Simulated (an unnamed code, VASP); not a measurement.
Two plane-wave programs on ZrSeS

```
Zr S Se
1.0
     3.70605    0.00000    0.00000
    -1.85303    3.20954    0.00000
     0.00000    0.00000   32.00000
Zr S Se
1 1 1
Direct
  0.00000 0.00000 0.50258
  0.33333 0.66667 0.54631
  0.66667 0.33333 0.45111
```

The cell was built by a generator and needn't be a form met in nature.

Alike in both runs: functional PBE; dispersion D3(BJ); k mesh 6 × 6 × 1; occupations gaussian, width 0.1 eV; no spin polarisation.

The unnamed code relaxed the structure, and its values are those at the end. VASP's run is a single point on that final structure, the one shown.

|  | VASP | unnamed code |
| --- | --- | --- |
| version | VASP 6.6.1 | unnamed code |
| potentials or method | VASP PAW PBE potentials, release 64 (Zr_sv, S, Se) | scalar-relativistic, plane waves, PAW |
| plane-wave cutoff (eV) | 520 | 420 |
| valence electrons in the cell | 24 | 34 |

```csv
,VASP,unnamed code,unnamed code less VASP
gap on the k mesh at the Fermi level (eV),0.62,0.63,+0.002
least direct gap on the mesh (eV),1.23,1.23,-0.001
rms of the force components (eV/Å),0.010,0.016,+0.0064
```

The two sets of potentials don't hold the same shells in valence.

Expect the measured gap to be larger: semilocal functionals such as PBE lack the derivative discontinuity.

How long it took:

|  | unnamed code | VASP |
| --- | --- | --- |
| wall time | 46 s | not given |
| run on | 1 thread | 1 core |
| processor | Intel Xeon Platinum 8259CL (Skylake/Cascade Lake) | Intel Xeon Platinum 8259CL (Skylake/Cascade Lake) |
| launch command | `dft run input.yaml --threads 1 --pin off --max-ram 3072MiB --backend cpu --events-out ev --progress --plain --runs-dir out` | `mpirun -np 1 vasp_std > vasp.out` |

Each time is that of a single run on a shared host, so it is rough. The unnamed code's time covers its whole relaxation, of 6 steps. The unnamed code was a development build.
